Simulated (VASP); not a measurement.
# Sb2TeO2 (P1) in VASP: relaxation of cell and atoms with PBE

Aim: the relaxation of cell and atoms of Sb2TeO2 with PBE.

All numbers are computed with VASP 6.6.1; they aren't measurements. Logs are shortened: lines on timing, memory, paths and dates and some standing lists are left out, and cuts for length are marked.

### 1 The structure

The typed cell holds 10 atoms: a = 3.866 Å, b = 12.463 Å, c = 3.987 Å, α = 90.18°, β = 89.67°, γ = 90.92°.

The cell was built by a generator and needn't be a form met in nature.

### 2 Relaxation of cell and atoms, PBE

File INCAR:

```
SYSTEM = Sb2TeO2
PREC = Normal ; ENCUT = 520
EDIFF = 1E-5 ; ISMEAR = 0
SIGMA = 0.15 ; LREAL = Auto
LASPH = .TRUE. ; NELM = 80
ALGO = Fast ; ISIF = 3
LWAVE = .FALSE. ; LCHARG = .FALSE.
GGA = PE ; IBRION = 2
NSW = 110 ; EDIFFG = -0.03
ISYM = 0 ; KPAR = 2
```

File KPOINTS:

```
regular mesh
0
G
  6 2 6
  0 0 0
```

File POSCAR:

```
Sb2TeO2
1.0
    3.8655621000     -0.0310311000      0.0111604200
   -0.0996794300     12.4626070500     -0.0199379100
    0.0111458800     -0.0061987600      3.9868607600
Sb Te O
4 2 4
Direct
    0.5611447900      0.1508019700      0.4552823200
    0.0321293500      0.3377922300      0.9692767100
    0.9522374800      0.6475470900      0.0367259100
    0.4617912800      0.8586892200      0.4647201900
    0.9908835100      0.9976065400      0.9669948600
    0.4647781700      0.4898575100      0.5207920500
    0.0024075500      0.2481035100      0.4822946600
    0.5073329800      0.2456239700      0.9785081500
    0.4913817400      0.7514956800      0.9946486200
    0.0042683600      0.7523936500      0.5403169200
```

Potentials or basis: VASP PAW PBE potentials, release 64 (Sb, Te, O).

On the command line:

```sh
$ cat potpaw_PBE.64/Sb/POTCAR potpaw_PBE.64/Te/POTCAR potpaw_PBE.64/O/POTCAR > POTCAR
$ mpirun -np 2 vasp_std > vasp.out
```

OUTCAR:

```text
SYSTEM = Sb2TeO2
   PREC = Normal
   ENCUT = 520
   EDIFF = 1E-5
   ISMEAR = 0
   LREAL = Auto
   LASPH = .TRUE.
   NELM = 80
   ISIF = 3
   GGA = PE
   IBRION = 2
   NSW = 110
   EDIFFG = -0.03
   ISYM = 0

 ion  position               nearest neighbor table
   1  0.561  0.151  0.455-   7 2.08   8 2.25   8 2.40   7 2.50   5 3.20   5 3.28   5 3.49   2 3.51
                             5 3.54   2 3.58   4 3.65   2 3.69   2 3.73
   2  0.032  0.338  0.969-   8 2.18   7 2.24   8 2.32   7 2.34   6 3.08   6 3.34   6 3.43   1 3.51
                             1 3.58   6 3.65   1 3.69   1 3.73
   3  0.952  0.648  0.037-   9 2.23  10 2.38  10 2.40   9 2.44   6 3.32   6 3.40   6 3.42   6 3.47
                             4 3.68   4 3.68
   4  0.462  0.859  0.465-  10 2.21   9 2.30   9 2.51  10 2.52   5 3.22   5 3.23   5 3.31   5 3.33
                             1 3.65   3 3.68   3 3.68
   5  0.991  0.998  0.967-   1 3.20   4 3.22   4 3.23   1 3.28   4 3.31   4 3.33   1 3.49   1 3.54

   6  0.465  0.490  0.521-   2 3.08   3 3.32   2 3.34   3 3.40   3 3.42   2 3.43   3 3.47   2 3.65

   7  0.002  0.248  0.482-   1 2.08   2 2.24   2 2.34   1 2.50
   8  0.507  0.246  0.979-   2 2.18   1 2.25   2 2.32   1 2.40
   9  0.491  0.751  0.995-   3 2.23   4 2.30   3 2.44   4 2.51
  10  0.004  0.752  0.540-   4 2.21   3 2.38   3 2.40   4 2.52

IMPORTANT INFORMATION: All symmetrisations will be switched off!
NOSYMM: (Re-)initialisation of all symmetry stuff for point group C_1.

----------------------------------------------------------------------------------------

                                     Primitive cell

  volume of cell :     192.0526

  direct lattice vectors                    reciprocal lattice vectors
     3.865562100 -0.031031100  0.011160420     0.258713270  0.002068109 -0.000720057
    -0.099679430 12.462607050 -0.019937910     0.000643821  0.080245379  0.000122965
     0.011145880 -0.006198760  3.986860760    -0.000720996  0.000395510  0.250826539

  length of vectors
     3.865702761 12.463021624  3.986881159     0.258722538  0.080248056  0.250827888

  position of ions in fractional coordinates (direct lattice)
     0.561144790  0.150801970  0.455282320
     0.032129350  0.337792230  0.969276710
     0.952237480  0.647547090  0.036725910
     0.461791280  0.858689220  0.464720190
     0.990883510  0.997606540  0.966994860
     0.464778170  0.489857510  0.520792050
     0.002407550  0.248103510  0.482294660
     0.507332980  0.245623970  0.978508150
     0.491381740  0.751495680  0.994648620
     0.004268360  0.752393650  0.540316920

  ion indices of the primitive-cell ions
   primitive index   ion index
                 1           1
                 2           2
                 3           3
                 4           4
                 5           5
                 6           6
                 7           7
                 8           8
                 9           9
                10          10

----------------------------------------------------------------------------------------

 KPOINTS: regular mesh

Automatic generation of k-mesh.
 Grid dimensions read from file:
 generate k-points for:    6    2    6

 Generating k-lattice:

  Cartesian coordinates                     Fractional coordinates (reciprocal lattice)
     0.043118878  0.000344685 -0.000120010     0.166666667  0.000000000  0.000000000
     0.000321910  0.040122690  0.000061483    -0.000000000  0.500000000  0.000000000
    -0.000120166  0.000065918  0.041804423    -0.000000000  0.000000000  0.166666667

  Length of vectors
     0.043120423  0.040124028  0.041804648

  Shift w.r.t. Gamma in fractional coordinates (k-lattice)
     0.000000000  0.000000000  0.000000000

 Subroutine IBZKPT returns following result:
 ===========================================

 Found     40 irreducible k-points:

 Following reciprocal coordinates:
            Coordinates               Weight
  0.000000  0.000000  0.000000      1.000000
  0.166667  0.000000  0.000000      2.000000
  0.333333 -0.000000 -0.000000      2.000000
  0.500000  0.000000  0.000000      1.000000
  0.000000  0.500000  0.000000      1.000000
  0.166667  0.500000 -0.000000      2.000000
[... 16 lines left out ...]
  0.333333  0.000000  0.333333      2.000000
  0.500000  0.000000  0.333333      2.000000
 [... further k-points ...]
   k-points           NKPTS =     40   k-points in BZ     NKDIM =     40   number of bands    NBANDS=     34
   number of dos      NEDOS =    301   number of ions     NIONS =     10
   total plane-waves  NPLWV =  40320
   dimension x,y,z NGX =    24 NGY =   70 NGZ =   24
   dimension x,y,z NGXF=    48 NGYF=  140 NGZF=   48
   ions per type =               4   2   4
   NGX,Y,Z   is equivalent  to a cutoff of  10.32,  9.34, 10.01 a.u.
   NGXF,Y,Z  is equivalent  to a cutoff of  20.64, 18.67, 20.02 a.u.
 SYSTEM =  Sb2TeO2
   PREC   = normal    normal or accurate (medium, high low for compatibility)
   ISTART =      0    job   : 0-new  1-cont  2-samecut
   ICHARG =      2    charge: 1-file 2-atom 10-const
   ISPIN  =      1    spin polarized calculation?
   LNONCOLLINEAR =      F non collinear calculations
   LSORBIT =      F    spin-orbit coupling
   LASPH  =      T    aspherical Exc in radial PAW
   ENCUT  =  520.0 eV  38.22 Ry    6.18 a.u.   7.19 23.17  7.41*2*pi/ulx,y,z
   NELM   =     80;   NELMIN=  2; NELMDL= -5     # of ELM steps
   EDIFF  = 0.1E-04   stopping-criterion for ELM
   LREAL  =      T    real-space projection
   EDIFFG = -.3E-01   stopping-criterion for IOM
   NSW    =    110    number of steps for IOM
   IBRION =      2    ionic relax: 0-MD 1-quasi-New 2-CG
   NFREE  =      1    steps in history (QN), initial steepest desc. (CG)
   ISIF   =      3    stress and relaxation
   ISYM   =      0    0-nonsym 1-usesym 2-fastsym
   POTIM  = 0.5000    time-step for ionic-motion
   TEBEG  =    0.0;   TEEND  =   0.0 temperature during run
   PSTRESS=    0.0 pullay stress
   NELECT =      56.0000    total number of electrons
   NUPDOWN=      -1.0000    fix difference up-down
   EMIN   =  10.00;   EMAX   =-10.00  energy-range for DOS
   EFERMI =   0.00;   METHOD = LEGACY
   ISMEAR =     0;   SIGMA  =   0.15  broadening in eV -4-tet -1-fermi 0-gaus
   EFERMI_NEDOS =   21; number of points for ismear=-14 and -15
   IALGO  =     68    algorithm
   IMIX   =      4    mixing-type and parameters
     AMIX     =   0.40;   BMIX     =  1.00
     AMIX_MAG =   1.60;   BMIX_MAG =  1.00
  volume/ion in A,a.u.               =      19.21       129.60
  Fermi-wavevector in a.u.,A,eV,Ry     =   1.085586  2.051460 16.034416  1.178496
  Thomas-Fermi vector in A             =   2.221703
   LORBIT       =      0    0 simple, 1 ext, 2 COOP (PROOUT), +10 PAW based schemes
   GGA     = PE    functional components
   LHFCALC =     F    Hartree Fock is set to
   AEXX    =    0.0000 exact exchange contribution
   IVDW    =     0    specifies the selected vdW correction
   LEPSILON=     F    determine dielectric tensor
   LRPA    =     F    only Hartree local field effects (RPA)
 conjugate gradient relaxation of ions
 non-spin polarized calculation
 RMM-DIIS sequential band-by-band and
 Gauss-broadening in eV      SIGMA  =   0.15
  energy-cutoff  :      520.00
  volume of cell :      192.05
 maximum number of plane-waves:      5194
   NGX = 15   NGY = 47   NGZ = 15

--------------------------------------- Ionic step        1  -------------------------------------------

 number of electron      55.9999968 magnetization

 Free energy of the ion-electron system (eV)
  ---------------------------------------------------
  ext. energy  EPLUGINS =         0.00000000
  ---------------------------------------------------
  free energy    TOTEN  =       -50.02607212 eV

  energy without entropy =      -50.01979459  energy(sigma->0) =      -50.02293336

------------------------ aborting loop because EDIFF is reached ----------------------------------------

  FORCE on cell =-STRESS in cart. coord.  units (eV):
  Direction    XX          YY          ZZ          XY          YZ          ZX
  --------------------------------------------------------------------------------------
  -------------------------------------------------------------------------------------
  Total        1.0892117     -1.0352935     -2.1804734      1.4669944      0.2019659     -0.7855241
  in kB        9.0866272     -8.6368207    -18.1903557     12.2382365      1.6848776     -6.5531468
  external PRESSURE =      -5.9135164 kB  Pullay stress =       0.0000000 kB
[... 113 lines left out ...]
  FREE ENERGIE OF THE ION-ELECTRON SYSTEM (eV)
  ---------------------------------------------------
  free  energy   TOTEN  =       -50.3736480330 eV

  energy  without entropy=      -50.3658524822  energy(sigma->0) =      -50.36975026

 E-fermi :   6.9407     XC(G=0): -10.0022

 val. band max:        6.7519937733   @ k =   0.5000   0.0000   0.0000
 cond. band min:       7.0715432246   @ k =   0.5000   0.0000   0.5000
 fundamental gap:      0.3195494513
 Fermi energy:         6.9406635152

 k-point     1 :       0.0000    0.0000    0.0000
  band No.  band energies     occupation
      1     -13.0294      2.00000
      2     -12.9887      2.00000
      3     -11.2895      2.00000
      4     -11.1367      2.00000
      5      -5.1595      2.00000
      6      -4.6133      2.00000
[... 877 lines left out ...]
     33       9.5018      0.00000
     34      10.0546      0.00000

 [... further k-points ...]

[... ionic steps 4 to 95 ...]

--------------------------------------- Ionic step       96  -------------------------------------------

 number of electron      55.9999975 magnetization

------------------------ aborting loop because EDIFF is reached ----------------------------------------

  FORCE on cell =-STRESS in cart. coord.  units (eV):
  Direction    XX          YY          ZZ          XY          YZ          ZX
  --------------------------------------------------------------------------------------
  -------------------------------------------------------------------------------------
  Total       -0.0162432     -0.0472296     -0.0588878      0.0076194     -0.0215992      0.0378839
  in kB       -0.1258731     -0.3659961     -0.4563392      0.0590451     -0.1673786      0.2935735
  external PRESSURE =      -0.3160695 kB  Pullay stress =       0.0000000 kB
[... 73 lines left out ...]
  energy  without entropy=      -50.6433138079  energy(sigma->0) =      -50.64358286

--------------------------------------- Ionic step       98  -------------------------------------------

 number of electron      55.9999976 magnetization

 Free energy of the ion-electron system (eV)
  ---------------------------------------------------
  ext. energy  EPLUGINS =         0.00000000
  ---------------------------------------------------
  free energy    TOTEN  =       -50.64400005 eV

  energy without entropy =      -50.64347797  energy(sigma->0) =      -50.64373901

 E-fermi :   6.7203     XC(G=0):  -9.9062

 val. band max:        6.4713792956   @ k =   0.5000   0.0000   0.0000
 cond. band min:       6.9118512357   @ k =   0.5000   0.0000   0.5000
 fundamental gap:      0.4404719402
 Fermi energy:         6.7203231121

 k-point     1 :       0.0000    0.0000    0.0000
  band No.  band energies     occupation
      1     -13.1972      2.00000
      2     -13.1490      2.00000
      3     -11.5362      2.00000
      4     -11.3550      2.00000
      5      -5.3462      2.00000
      6      -4.7658      2.00000
[... 877 lines left out ...]
     33       9.2603      0.00000
     34       9.8247      0.00000

 [... further k-points ...]
[... 5 lines left out ...]
  --------------------------------------------------------------------------------------
  -------------------------------------------------------------------------------------
  Total       -0.0358346      0.0012889     -0.0336670     -0.0023112      0.0337636      0.0674394
  in kB       -0.2777255      0.0099889     -0.2609257     -0.0179126      0.2616747      0.5226692
  external PRESSURE =      -0.1762208 kB  Pullay stress =       0.0000000 kB
[... 25 lines left out ...]
  FREE ENERGIE OF THE ION-ELECTRON SYSTEM (eV)
  ---------------------------------------------------
  free  energy   TOTEN  =       -50.6440000468 eV

  energy  without entropy=      -50.6434779726  energy(sigma->0) =      -50.64373901

 reached required accuracy - stopping structural energy minimisation
```

Run time: 26 min. Hardware: 2 MPI ranks of Intel Xeon Platinum 8488C (Sapphire Rapids), shared host; peak memory 0.31 GiB.

What came out:

```yaml
Free_energy: -50.6440 eV
Relaxed_volume: 20.67 Å³/atom
Relaxed_cell: a = 4.072 Å, b = 12.444 Å, c = 4.086 Å, α = 88.59°, β = 92.19°, γ = 88.46°
Space_group_after_relaxing_to_0.05_Å: P1 (No. 1)
Energy_gained_by_relaxing: 61.8 meV/atom
Ionic_steps: 98
Pressure_after_relaxing: 0.0 GPa
Largest_force_after_relaxing: 0.026 eV/Å
Band_gap_on_the_k_mesh: 0.44 eV, indirect (least direct gap 1.02 eV)
```

Forces on the atoms (eV/Å):
```
Sb   0.009 -0.003 -0.009
Sb   0.011  0.015  0.012
Sb   0.005  0.006  0.011
Sb  -0.014 -0.015 -0.015
Te  -0.002 -0.007 -0.002
Te   0.002 -0.004  0.004
O   -0.009 -0.013 -0.017
O    0.008 -0.002  0.011
O   -0.014  0.007  0.008
O    0.003  0.016 -0.001
```

The path:
| step | energy change (eV) | largest force (eV/Å) | pressure (GPa) | volume (Å³) |
| --- | --- | --- | --- | --- |
| 1 | 0.0000 | 1.6338 | -0.59 | 192.05 |
| 4 | -0.4088 | 0.4144 | -1.34 | 195.27 |
| 7 | -0.4647 | 0.2808 | 0.22 | 192.88 |
| 10 | -0.4984 | 0.1442 | 0.66 | 192.25 |
| 13 | -0.5066 | 0.1597 | 0.11 | 193.49 |
| 16 | -0.5148 | 0.0975 | 0.07 | 194.10 |
| 19 | -0.5179 | 0.1293 | 0.29 | 194.03 |
| 22 | -0.5236 | 0.1712 | 0.06 | 195.44 |
| 25 | -0.5383 | 0.2508 | -0.61 | 199.94 |
| 28 | -0.5478 | 0.1731 | -0.06 | 198.66 |
| 31 | -0.5530 | 0.1306 | 0.17 | 198.94 |
| 34 | -0.5771 | 0.1345 | -0.16 | 201.54 |
| 37 | -0.5861 | 0.1064 | 0.33 | 201.00 |
| 40 | -0.5909 | 0.1237 | 0.02 | 201.62 |
| 43 | -0.5963 | 0.0730 | 0.20 | 201.47 |
| 46 | -0.5988 | 0.0474 | 0.06 | 201.76 |
| 49 | -0.5996 | 0.0407 | -0.04 | 202.07 |
| 52 | -0.5998 | 0.0651 | -0.09 | 202.23 |
| 55 | -0.6010 | 0.0365 | 0.07 | 202.37 |
| 58 | -0.6019 | 0.0512 | -0.07 | 203.21 |
| 61 | -0.6030 | 0.1233 | 0.28 | 203.62 |
| 64 | -0.6047 | 0.1036 | 0.15 | 204.52 |
| 67 | -0.6056 | 0.0641 | -0.15 | 205.28 |
| 70 | -0.6062 | 0.1404 | 0.03 | 206.14 |
| 73 | -0.6089 | 0.0718 | 0.15 | 205.50 |
| 76 | -0.6101 | 0.0901 | -0.13 | 206.15 |
| 79 | -0.6112 | 0.0961 | 0.03 | 206.09 |
| 82 | -0.6130 | 0.0690 | 0.12 | 205.89 |
| 85 | -0.6142 | 0.0497 | -0.08 | 206.43 |
| 88 | -0.6158 | 0.0741 | 0.13 | 206.41 |
| 91 | -0.6163 | 0.0562 | -0.11 | 206.76 |
| 94 | -0.6176 | 0.0368 | 0.03 | 206.58 |
| 97 | -0.6178 | 0.0396 | -0.06 | 206.77 |
| 98 | -0.6179 | 0.0255 | -0.02 | 206.73 |

Final structure:
```yaml
crystal:
  lattice:
    - [4.07049, 0.05315, -0.07672]
    - [0.17508, 12.44162, 0.15816]
    - [-0.07959, 0.04965, 4.08491]
  atoms:
    - { symbol: Sb, position: [0.58169, 0.15485, 0.41727] }
    - { symbol: Sb, position: [0.07129, 0.34367, 0.90130] }
    - { symbol: Sb, position: [0.04030, 0.65140, 0.07767] }
    - { symbol: Sb, position: [0.41138, 0.84695, 0.44810] }
    - { symbol: Te, position: [0.97059, 0.99636, 0.03185] }
    - { symbol: Te, position: [0.45823, 0.49628, 0.50825] }
    - { symbol: O, position: [0.99355, 0.24784, 0.49454] }
    - { symbol: O, position: [0.49287, 0.24747, 0.99212] }
    - { symbol: O, position: [0.44915, 0.74769, 0.04528] }
    - { symbol: O, position: [0.99930, 0.74741, 0.49318] }
```

Caveat: spin-orbit coupling is left out, which moves the levels of the heavy elements.
